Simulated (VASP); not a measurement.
Input:

```
CELL_PARAMETERS angstrom
      4.21810     0.00000     0.00000
      0.00000     4.21810     0.00000
      0.00000     0.00000     4.21810
ATOMIC_POSITIONS crystal
  Ba 0.00000 0.00000 0.00000
  Zr 0.50000 0.50000 0.50000
  O  0.50000 0.00000 0.50000
  O  0.00000 0.50000 0.50000
  O  0.50000 0.50000 0.00000
```

The numbers are results of revTPSS meta-GGA, VASP's PBE PAW potentials (set 64) (plane waves; VASP), not measurements. Run with 520 eV cut-off, 6×6×6 Γ-centred mesh, tetrahedra with Blöchl corrections, potentials Ba_sv Zr_sv O.

Unless said otherwise, spin-orbit coupling is left out, though it shifts the bands of the heavy elements here.

Task: Tabulate the total density of states (states/eV per cell) against energy (eV; zero at the valence-band maximum or, without a gap, the Fermi level).

Result: 
```
E (eV) | DOS (states/eV)
    -9.92 |  0.00
    -9.20 |  0.00
    -8.48 |  0.00
    -7.88 |  0.00
    -7.16 |  0.00
    -6.45 |  0.00
    -5.85 |  0.00
    -5.13 |  0.00
    -4.41 |  0.00
    -3.69 | ######### 2.16
    -2.97 | #################### 4.55
    -2.37 | ############################## 6.88
    -1.66 | ############### 3.40
    -0.94 | ############################# 6.68
    -0.34 | ################ 3.76
     0.38 |  0.00
     1.10 |  0.00
     1.82 |  0.00
     2.54 |  0.00
     3.13 |  0.00
     3.85 | #### 1.03
     4.57 | ###### 1.47
     5.17 | ############## 3.10
     5.89 | ############## 3.28
     6.61 | ###### 1.26
```
Within 2 eV below the valence-band maximum the largest weight inside VASP's projection spheres is O p.

The compound is BaZrO3 in the cubic perovskite structure. It was relaxed first.
